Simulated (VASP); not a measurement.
# Driving VASP from ASE on YTe, part 3 of 4

Do ASE scripts that read YTe from different structure formats give one answer, and do several routes find one equilibrium volume? All runs use LDA. Left out of this account: 1 further run (self-consistent run: a reference on another mesh). The start is a cell from a database of measured crystal structures.

VASP 6.6.1; LDA; plane waves and PAW (Y_sv, Te).

So far. Step 2 (A single point (LDA, through ASE)): The pressure is -2.75 GPa and the largest force 0.000 eV/Å, so the cell is not at a minimum at these settings. Step 3 (Self-consistent run (LDA, through ASE)): The energy lies -10.42 meV an atom from the first script, since this cell and mesh sample the zone at other points.

## (4) Full relaxation (LDA, through ASE)

System of this step: YTe. The structure is cubic, space group Fm-3m (No. 225). Conventional cell: a = 6.114 Å, b = 6.114 Å, c = 6.114 Å, α = 90.00°, β = 90.00°, γ = 90.00°. Y has 6 Te at 3.06 Å nearest. Nearest to Te lie 6 Y at 3.06 Å. Farther neighbours and most contacts between anions are not listed.

Properties are meant for the cell that this level of theory prefers, so cell and atoms are relaxed first (ISIF = 3) until forces and stress are small; EDIFFG sets the threshold.

The input, run.py:

```python
import numpy as np
from ase.calculators.vasp import Vasp
from ase import Atoms

atoms = Atoms(['Y', 'Te'],
              cell=[[0.0, 3.057, 3.057], [3.057, 0.0, 3.057], [3.057, 3.057, 0.0]],
              scaled_positions=[[0.0, 0.0, 0.0], [0.5, 0.5, 0.5]],
              pbc=True)

calc = Vasp(
    xc='lda',
    pp='LDA',
    prec='Accurate',
    encut=400,
    ediff=1e-06,
    nelm=100,
    ismear=-1,
    sigma=0.05,
    lreal=False,
    algo='Normal',
    nbands=14,
    lasph=True,
    lorbit=11,
    lwave=False,
    lcharg=False,
    kpar=2,
    ibrion=2,
    nsw=60,
    isif=3,
    ediffg=-0.01,
    pp_version='64',
    setups={'Y': '_sv', 'Te': ''},
    kpts=(11, 11, 11),
    gamma=True,
    txt='vasp.out',
)
atoms.calc = calc

print("energy (eV):", round(atoms.get_potential_energy(), 6))
print("Fermi level (eV):", round(calc.get_fermi_level(), 4))
print("forces (eV/A):")
print(np.round(atoms.get_forces(), 4))
print("stress (GPa, Voigt, tension positive):", np.round(atoms.get_stress() * 160.21766, 3))
print("cell (A, degrees):", np.round(atoms.cell.cellpar(), 4))
print("volume (A^3):", round(atoms.get_volume(), 4))
print("positions:")
print(np.round(atoms.get_scaled_positions(), 5))
```

Potentials, in the order of the species: Y_sv and Te (LDA family, release 64).

Started as:

```sh
> export ASE_VASP_COMMAND="mpirun -np 2 vasp_std"
> python run.py
```

Log:

```text
energy (eV): -13.583593
Fermi level (eV): 7.1108
forces (eV/A):
[[-0.  0. -0.]
 [ 0. -0.  0.]]
stress (GPa, Voigt, tension positive): [ 0.015  0.015  0.015 -0.     0.    -0.   ]
cell (A, degrees): [ 4.2651  4.2651  4.2651 60.     60.     60.    ]
volume (A^3): 54.8624
positions:
[[0.  0.  0. ]
 [0.5 0.5 0.5]]
```

Wall time 43 s (2 MPI ranks of AMD EPYC 7R43, shared host); peak memory 0.28 GiB.

The INCAR that ASE wrote:

```
ENCUT = 400.000000
SIGMA = 0.050000
EDIFF = 1.00e-06
EDIFFG = -1.00e-02
ALGO = Normal
PREC = Accurate
IBRION = 2
ISIF = 3
ISMEAR = -1
KPAR = 2
LORBIT = 11
NBANDS = 14
NELM = 100
NSW = 60
LASPH = .TRUE.
LCHARG = .FALSE.
LWAVE = .FALSE.
LREAL = .FALSE.
```

The KPOINTS that ASE wrote:

```
KPOINTS created by Atomic Simulation Environment
0
Gamma
11 11 11
0 0 0
```

vasp.out:

```text
[... set-up lines as in an earlier step ...]
 entering main loop
       N       E                     dE             d eps       ncg     rms          rms(c)
[... 12 cycles as in an earlier step ...]
   1 F= -.13568296E+02 E0= -.13563049E+02  d E =-.135683E+02
 curvature:   0.00 expect dE= 0.000E+00 dE for cont linesearch  0.000E+00
 trial: gam= 0.00000 g(F)=  0.462E-61 g(S)=  0.694E-01 ort = 0.000E+00 (trialstep = 0.100E+01)
 search vector abs. value=  0.694E-01
 bond charge predicted
       N       E                     dE             d eps       ncg     rms          rms(c)
DAV:   1    -0.140463465719E+02   -0.47805E+00   -0.92602E+00  2104   0.210E+01    0.557E+00
DAV:   2    -0.136729695250E+02    0.37338E+00   -0.86762E-01  1820   0.721E+00    0.282E+00
DAV:   3    -0.135599492540E+02    0.11302E+00   -0.51860E-01  2574   0.408E+00    0.233E+00
DAV:   4    -0.135716190949E+02   -0.11670E-01   -0.20752E-02  1934   0.110E+00    0.811E-01
DAV:   5    -0.135751221839E+02   -0.35031E-02   -0.19783E-02  2460   0.548E-01    0.209E-01
DAV:   6    -0.135760602989E+02   -0.93811E-03   -0.11665E-03  2608   0.202E-01    0.927E-02
DAV:   7    -0.135761741451E+02   -0.11385E-03   -0.19641E-04  2164   0.747E-02    0.406E-02
DAV:   8    -0.135761807044E+02   -0.65593E-05   -0.37476E-05  1714   0.517E-02    0.987E-03
DAV:   9    -0.135761804788E+02    0.22555E-06   -0.24274E-06  1634   0.132E-02
   2 F= -.13576180E+02 E0= -.13571463E+02  d E =-.788472E-02
 trial-energy change:   -0.007885  1 .order   -0.005939   -0.069399    0.057522
 step:   0.5693(harm=  0.5468)  dis= 0.00000  next Energy=   -13.588411 (dE=-0.201E-01)
 bond charge predicted
       N       E                     dE             d eps       ncg     rms          rms(c)
DAV:   1    -0.136736571528E+02   -0.97476E-01   -0.16554E+00  2226   0.898E+00    0.224E+00
DAV:   2    -0.136074089124E+02    0.66248E-01   -0.18503E-01  2058   0.313E+00    0.131E+00
DAV:   3    -0.135850356108E+02    0.22373E-01   -0.95255E-02  2622   0.177E+00    0.105E+00
DAV:   4    -0.135878484598E+02   -0.28128E-02   -0.47420E-03  1814   0.547E-01    0.379E-01
DAV:   5    -0.135883887146E+02   -0.54025E-03   -0.55433E-03  2474   0.320E-01    0.882E-02
DAV:   6    -0.135884940563E+02   -0.10534E-03   -0.17007E-04  1796   0.861E-02    0.476E-02
DAV:   7    -0.135885256678E+02   -0.31611E-04   -0.40488E-05  2548   0.321E-02    0.242E-02
DAV:   8    -0.135885284171E+02   -0.27494E-05   -0.79354E-06  1778   0.239E-02    0.774E-03
DAV:   9    -0.135885283614E+02    0.55722E-07   -0.24632E-07   934   0.406E-03
   3 F= -.13588528E+02 E0= -.13583593E+02  d E =-.202326E-01
 curvature:  -0.27 expect dE=-0.498E-06 dE for cont linesearch -0.498E-06
 trial: gam=-0.00510 g(F)=  0.508E-61 g(S)=  0.183E-05 ort = 0.356E-03 (trialstep = 0.914E+00)
 search vector abs. value=  0.148E-09
 reached required accuracy - stopping structural energy minimisation
```

From OUTCAR (step 4):

```text
The static configuration has the point symmetry O_h .

 Found     56 irreducible k-points:

   NELECT =      17.0000    total number of electrons

 E-fermi :   7.1108

 k-point     1 :       0.0000    0.0000    0.0000
  band No.  band energies     occupation
    ...
      7       4.9946      2.00000
      8       4.9946      2.00000
      9       6.8203      1.99402
     10       6.8203      1.99402
     11       6.8203      1.99402
     12       7.4705      0.00150
     13       7.4705      0.00150
     14       8.8079      0.00000

 k-point     2 :       0.0909    0.0000    0.0000
  band No.  band energies     occupation
    ...
      7       4.6594      2.00000
      8       4.6594      2.00000
      9       6.9682      1.89088
     10       6.9682      1.89088
     11       7.0019      1.79657
     12       7.9090      0.00000
     13       7.9090      0.00000
     14       9.3398      0.00000

  Total       -0.0050239     -0.0050239     -0.0050239     -0.0000000      0.0000000     -0.0000000
  in kB       -0.1467160     -0.1467160     -0.1467160     -0.0000000      0.0000000     -0.0000000
  external PRESSURE =      -0.1467160 kB  Pullay stress =       0.0000000 kB

  energy-cutoff  :      400.00
  volume of cell :       54.86
      direct lattice vectors                 reciprocal lattice vectors
    -0.000000000  3.015885998  3.015885998    -0.165788760  0.165788760  0.165788760
     3.015885998  0.000000000  3.015885998     0.165788760 -0.165788760  0.165788760
     3.015885998  3.015885998  0.000000000     0.165788760  0.165788760 -0.165788760

 POSITION                                       TOTAL-FORCE (eV/Angst)
 -----------------------------------------------------------------------------------
      0.00000      0.00000      0.00000        -0.000000      0.000000     -0.000000
      3.01589      3.01589      3.01589         0.000000     -0.000000      0.000000
 -----------------------------------------------------------------------------------
    total drift:                                0.000000      0.000000      0.000000

  FREE ENERGIE OF THE ION-ELECTRON SYSTEM (eV)
  ---------------------------------------------------
  free  energy   TOTEN  =       -13.5885283614 eV

  energy  without entropy=      -13.5786574221  energy(sigma->0) =      -13.58359289

 reached required accuracy - stopping structural energy minimisation

 total charge
# of ion       s       p       d       f       tot
--------------------------------------------------
    1        2.158   6.288   1.120   0.040   9.606
    2        1.340   2.171   0.051   0.000   3.562
--------------------------------------------------
tot          3.497   8.459   1.171   0.040  13.168

[... 7 parts as in an earlier step ...]

[... 5 further parts left out ...]
```

CONTCAR:

```
Y  Te
   1.00000000000000
    -0.0000000000000000    3.0158859980375206    3.0158859980375206
     3.0158859980375206    0.0000000000000000    3.0158859980375206
     3.0158859980375206    3.0158859980375206    0.0000000000000000
  Y               Te
     1     1
Direct
     0.0000000000000000    0.0000000000000000    0.0000000000000000
     0.5000000000000000    0.5000000000000000    0.5000000000000000
```

The run keeps the 48 symmetry operations of its start, so it cannot find a distortion of lower symmetry.

Step by step:

```
step  energy less that of the first step (eV)  largest force (eV/Å)  pressure (GPa)  volume (Å³)
   1                                   0.0000                0.0000           -2.75        57.14
   2                                  -0.0079                0.0000            2.45        53.18
   3                                  -0.0202                0.0000           -0.01        54.86
```

```
conventional cell, symmetrised  before  after  change
                         a (Å)   6.114  6.032  -1.3 %
                         b (Å)   6.114  6.032  -1.3 %
                         c (Å)   6.114  6.032  -1.3 %
              volume (Å³/atom)   28.57  27.43  -4.0 %
```

Final coordinates:

```xyz
2
Lattice="0.0000 3.0159 3.0159 3.0159 0.0000 3.0159 3.0159 3.0159 0.0000" Properties=species:S:1:pos:R:3 pbc="T T T"
Y     0.0000    0.0000    0.0000
Te    3.0159    3.0159    3.0159
```

This step gave:

| Quantity | Value |
| --- | --- |
| electrons | 17 |
| bands | 14 |
| irreducible k points | 56 |
| free energy (TOTEN) | -13.59 eV |
| energy at zero smearing | -13.58 eV |
| Fermi energy | 7.111 eV |
| pressure | -0.01467 GPa |
| SCF cycles over all ionic steps | 30 |

It ends with forces that vanish by symmetry and a pressure of -0.01 GPa.

## (5) Energy against volume, from ASE (LDA)

An ASE loop scales the volume and fits the energies, which gives the bulk modulus from energies alone.

The input, run.py:

```python
import numpy as np
from ase.calculators.vasp import Vasp
from ase.io import read
from ase.eos import EquationOfState
from ase.units import GPa

atoms = read('YTe.cif')

calc = Vasp(
    xc='lda',
    pp='LDA',
    prec='Accurate',
    encut=400,
    ediff=1e-06,
    nelm=100,
    ismear=-1,
    sigma=0.05,
    lreal=False,
    algo='Normal',
    nbands=14,
    lasph=True,
    lorbit=11,
    lwave=False,
    lcharg=False,
    kpar=2,
    isif=2,
    pp_version='64',
    setups={'Y': '_sv', 'Te': ''},
    kpts=(11, 11, 11),
    gamma=True,
    txt='vasp.out',
)
atoms.calc = calc

cell, volumes, energies = atoms.get_cell(), [], []
for x in [0.94, 0.96, 0.98, 1.0, 1.02, 1.04, 1.06]:
    atoms.set_cell(cell * x ** (1 / 3), scale_atoms=True)
    volumes.append(atoms.get_volume())
    energies.append(atoms.get_potential_energy())
    print(f"{x:.2f}  V = {volumes[-1]:.4f} A^3  E = {energies[-1]:.6f} eV")
v0, e0, b0 = EquationOfState(volumes, energies, eos="birchmurnaghan").fit()
print(f"V0 = {v0:.4f} A^3  E0 = {e0:.6f} eV  B0 = {b0 / GPa:.2f} GPa")
```

The input, YTe.cif:

```cif
data_YTe
_cell_length_a 4.32325086
_cell_length_b 4.32325086
_cell_length_c 4.32325086
_cell_angle_alpha 60.00000000
_cell_angle_beta 60.00000000
_cell_angle_gamma 60.00000000
_space_group_name_H-M_alt 'P1'
_space_group_name_Hall 'P 1'
_space_group_IT_number 1
loop_
_space_group_symop_operation_xyz
'x,y,z'
loop_
_atom_site_label
_atom_site_type_symbol
_atom_site_symmetry_multiplicity
_atom_site_Wyckoff_symbol
_atom_site_fract_x
_atom_site_fract_y
_atom_site_fract_z
_atom_site_occupancy
Y1 Y 1 a 0.0000000000 0.0000000000 0.0000000000 1
Te1 Te 1 a 0.5000000000 0.5000000000 0.5000000000 1
```

Log:

```text
0.94  V = 53.7086 A^3  E = -13.577380 eV
0.96  V = 54.8514 A^3  E = -13.583158 eV
0.98  V = 55.9941 A^3  E = -13.577987 eV
1.00  V = 57.1369 A^3  E = -13.563049 eV
1.02  V = 58.2796 A^3  E = -13.539358 eV
1.04  V = 59.4223 A^3  E = -13.507855 eV
1.06  V = 60.5651 A^3  E = -13.469362 eV
V0 = 54.8618 A^3  E0 = -13.583156 eV  B0 = 73.49 GPa
```

It took 1.9 min on 2 MPI ranks; peak memory 0.29 GiB; 3 min of CPU time.

The INCAR that ASE wrote:

```
ENCUT = 400.000000
SIGMA = 0.050000
EDIFF = 1.00e-06
ALGO = Normal
PREC = Accurate
ISIF = 2
ISMEAR = -1
KPAR = 2
LORBIT = 11
NBANDS = 14
NELM = 100
LASPH = .TRUE.
LCHARG = .FALSE.
LWAVE = .FALSE.
LREAL = .FALSE.
```

The KPOINTS that ASE wrote:

```
KPOINTS created by Atomic Simulation Environment
0
Gamma
11 11 11
0 0 0
```

vasp.out (the last of its runs):

```text
[banner, memory and clock lines left out]
running    2 mpi-ranks, on    1 nodes
 distrk:  each k-point on    1 cores,    2 groups
 distr:  one band on    1 cores,    1 groups

 POSCAR found type information on POSCAR Y Te
 POSCAR found :  2 types and       2 ions
 LDA part: xc-table for (Slater(with rela. corr.)+CA(PZ))
 , standard interpolation
 POSCAR, INCAR and KPOINTS ok, starting setup
 FFT: planning ... GRIDC
 FFT: planning ... GRID_SOFT
 FFT: planning ... GRID
 WAVECAR not read
 WARNING: random wavefunctions but no delay for mixing, default for NELMDL
 entering main loop
       N       E                     dE             d eps       ncg     rms          rms(c)
DAV:   1     0.478683021519E+02    0.47868E+02   -0.65886E+03  1568   0.864E+02
DAV:   2    -0.110913709520E+02   -0.58960E+02   -0.56638E+02  2020   0.181E+02
DAV:   3    -0.139402924056E+02   -0.28489E+01   -0.28032E+01  2170   0.322E+01
DAV:   4    -0.140490588767E+02   -0.10877E+00   -0.10872E+00  2020   0.633E+00
DAV:   5    -0.140507265843E+02   -0.16677E-02   -0.16676E-02  2178   0.734E-01    0.202E+01
DAV:   6    -0.135499866790E+02    0.50074E+00   -0.87278E-01  1858   0.498E+00    0.148E+01
DAV:   7    -0.134910417275E+02    0.58945E-01   -0.54057E-01  2196   0.396E+00    0.351E+00
DAV:   8    -0.134759855832E+02    0.15056E-01   -0.13166E-01  1754   0.213E+00    0.291E-01
DAV:   9    -0.134750622271E+02    0.92336E-03   -0.79191E-03  1754   0.577E-01    0.148E-01
DAV:  10    -0.134751011340E+02   -0.38907E-04   -0.35222E-04  2110   0.141E-01    0.157E-01
DAV:  11    -0.134750945024E+02    0.66315E-05   -0.99687E-05  2038   0.759E-02    0.690E-02
DAV:  12    -0.134750941586E+02    0.34387E-06   -0.92167E-06  1694   0.280E-02
   1 F= -.13475094E+02 E0= -.13469362E+02  d E =-.114646E-01
```

Parts of OUTCAR (step 5):

```text
   ENCUT  =  400.0 eV  29.40 Ry    5.42 a.u.   7.19  7.19  7.19*2*pi/ulx,y,z

   NELECT =      17.0000    total number of electrons

 E-fermi :   6.2779

 k-point     1 :       0.0000    0.0000    0.0000
  band No.  band energies     occupation
    ...
      7       4.0434      2.00000
      8       4.0434      2.00000
      9       6.0484      1.97991
     10       6.0484      1.97991
     11       6.0484      1.97991
     12       6.5793      0.00482
     13       6.5793      0.00482
     14       7.2343      0.00000

  Total       -2.2152092     -2.2152092     -2.2152092     -0.0000000     -0.0000000     -0.0000000
  in kB      -58.6007458    -58.6007458    -58.6007458     -0.0000000     -0.0000000     -0.0000000
  external PRESSURE =     -58.6007458 kB  Pullay stress =       0.0000000 kB

 POSITION                                       TOTAL-FORCE (eV/Angst)
 -----------------------------------------------------------------------------------
      0.00000      0.00000      0.00000         0.000000      0.000000      0.000000
      4.40804      2.54498      1.79958        -0.000000     -0.000000      0.000000
 -----------------------------------------------------------------------------------
    total drift:                                0.000000     -0.000000     -0.000000

  FREE ENERGIE OF THE ION-ELECTRON SYSTEM (eV)
  ---------------------------------------------------
  free  energy   TOTEN  =       -13.4750941586 eV

  energy  without entropy=      -13.4636296047  energy(sigma->0) =      -13.46936188

[... 2 parts as in an earlier step ...]

[... 14 further parts left out ...]
```

This step gave:

```
bulk modulus                  : 73.49 GPa
equilibrium volume of the fit : 27.43 Å³/atom
```

The fitted volume lies -0.00 % from the relaxed one.

## (6) BFGS in ASE (LDA)

Here ASE drives the relaxation and calls VASP for forces and stress at each step.

The input, run.py:

```python
import numpy as np
from ase.calculators.vasp import Vasp
from ase import Atoms
from ase.optimize import BFGS
from ase.filters import FrechetCellFilter

atoms = Atoms(['Y', 'Te'],
              cell=[[0.0, 3.057, 3.057], [3.057, 0.0, 3.057], [3.057, 3.057, 0.0]],
              scaled_positions=[[0.0, 0.0, 0.0], [0.5, 0.5, 0.5]],
              pbc=True)

calc = Vasp(
    xc='lda',
    pp='LDA',
    prec='Accurate',
    encut=400,
    ediff=1e-06,
    nelm=100,
    ismear=-1,
    sigma=0.05,
    lreal=False,
    algo='Normal',
    nbands=14,
    lasph=True,
    lorbit=11,
    lwave=False,
    lcharg=False,
    kpar=2,
    isif=2,
    pp_version='64',
    setups={'Y': '_sv', 'Te': ''},
    kpts=(11, 11, 11),
    gamma=True,
    txt='vasp.out',
)
atoms.calc = calc

BFGS(FrechetCellFilter(atoms)).run(fmax=0.02, steps=30)
print("cell (A, degrees):", np.round(atoms.cell.cellpar(), 4))
print("volume (A^3):", round(atoms.get_volume(), 4))
print("energy (eV):", round(atoms.get_potential_energy(), 6))
print("Fermi level (eV):", round(calc.get_fermi_level(), 4))
print("forces (eV/A):")
print(np.round(atoms.get_forces(), 4))
print("stress (GPa, Voigt, tension positive):", np.round(atoms.get_stress() * 160.21766, 3))
```

Log:

```text
Step     Time          Energy          fmax
BFGS:    0 --:--:--      -13.568296        0.489651
BFGS:    1 --:--:--      -13.577160        0.368590
BFGS:    2 --:--:--      -13.588035        0.019043
cell (A, degrees): [ 4.2625  4.2625  4.2625 60.     60.     60.    ]
volume (A^3): 54.7628
energy (eV): -13.583112
Fermi level (eV): 7.1267
forces (eV/A):
[[-0.  0.  0.]
 [ 0. -0. -0.]]
stress (GPa, Voigt, tension positive): [-0.111 -0.111 -0.111  0.    -0.     0.   ]
```

Elapsed: 47 s, on 2 MPI ranks; peak memory 0.26 GiB.

The INCAR that ASE wrote:

```
ENCUT = 400.000000
SIGMA = 0.050000
EDIFF = 1.00e-06
ALGO = Normal
PREC = Accurate
ISIF = 2
ISMEAR = -1
KPAR = 2
LORBIT = 11
NBANDS = 14
NELM = 100
LASPH = .TRUE.
LCHARG = .FALSE.
LWAVE = .FALSE.
LREAL = .FALSE.
```

The KPOINTS that ASE wrote:

```
KPOINTS created by Atomic Simulation Environment
0
Gamma
11 11 11
0 0 0
```

VASP's own log, vasp.out (the last of its runs):

```text
[... set-up lines as in an earlier step ...]
 entering main loop
       N       E                     dE             d eps       ncg     rms          rms(c)
DAV:   1     0.489775756289E+02    0.48978E+02   -0.66083E+03  1568   0.878E+02
DAV:   2    -0.111884070575E+02   -0.60166E+02   -0.57782E+02  2048   0.188E+02
DAV:   3    -0.139965754483E+02   -0.28082E+01   -0.27879E+01  2222   0.320E+01
DAV:   4    -0.140797637794E+02   -0.83188E-01   -0.83159E-01  1996   0.579E+00
DAV:   5    -0.140814885662E+02   -0.17248E-02   -0.17248E-02  2140   0.704E-01    0.247E+01
DAV:   6    -0.136522054804E+02    0.42928E+00   -0.71911E-01  1816   0.483E+00    0.174E+01
DAV:   7    -0.136086432407E+02    0.43562E-01   -0.53956E-01  2206   0.416E+00    0.271E+00
DAV:   8    -0.135885060201E+02    0.20137E-01   -0.14272E-01  1748   0.233E+00    0.310E-01
DAV:   9    -0.135880067467E+02    0.49927E-03   -0.73966E-03  1766   0.607E-01    0.145E-01
DAV:  10    -0.135880466995E+02   -0.39953E-04   -0.29905E-04  2048   0.125E-01    0.143E-01
DAV:  11    -0.135880353267E+02    0.11373E-04   -0.10766E-04  1918   0.743E-02    0.623E-02
DAV:  12    -0.135880345420E+02    0.78476E-06   -0.94815E-06  1628   0.273E-02
   1 F= -.13588035E+02 E0= -.13583112E+02  d E =-.984435E-02
```

OUTCAR, selected parts (step 6):

```text
   ENCUT  =  400.0 eV  29.40 Ry    5.42 a.u.   6.95  6.95  6.95*2*pi/ulx,y,z

   NELECT =      17.0000    total number of electrons

 E-fermi :   7.1267

 k-point     1 :       0.0000    0.0000    0.0000
  band No.  band energies     occupation
    ...
      7       5.0131      2.00000
      8       5.0131      2.00000
      9       6.8349      1.99417
     10       6.8349      1.99417
     11       6.8349      1.99417
     12       7.4875      0.00147
     13       7.4875      0.00147
     14       8.8384      0.00000

  Total        0.0380850      0.0380850      0.0380850      0.0000000     -0.0000000      0.0000000
  in kB        1.1142424      1.1142424      1.1142424      0.0000000     -0.0000000      0.0000000
  external PRESSURE =       1.1142424 kB  Pullay stress =       0.0000000 kB

 POSITION                                       TOTAL-FORCE (eV/Angst)
 -----------------------------------------------------------------------------------
      0.00000      0.00000      0.00000        -0.000000      0.000000      0.000000
      3.01406      3.01406      3.01406         0.000000     -0.000000     -0.000000
 -----------------------------------------------------------------------------------
    total drift:                               -0.000000      0.000000      0.000000

  FREE ENERGIE OF THE ION-ELECTRON SYSTEM (eV)
  ---------------------------------------------------
  free  energy   TOTEN  =       -13.5880345420 eV

  energy  without entropy=      -13.5781901929  energy(sigma->0) =      -13.58311237

[... 3 parts as in an earlier step ...]

[... 13 further parts left out ...]
```

This step gave:

```
optimizer steps   : 2
volume after bfgs : 27.38 Å³/atom
```

(Part 3 of 4 ends here.)

[Lines on the potential files, build, host, timing and source positions are cut from VASP's logs without a mark.]

[Logs are printed without paths, hosts, clocks, repeated set-up lines and the standing remarks that a program may print on its own settings, such as how far it seeks lower states.]

[Hosts, paths, dates, database ids (printed as entryN), source tags and the programs' standing remarks are cut or masked in the printed files.]

[A measured line is paired with the nearest computed mode of its activity, which favours agreement.]

[In band tables of VASP the shares of atoms and orbitals are scaled to a sum of 1 inside the atoms' spheres.]
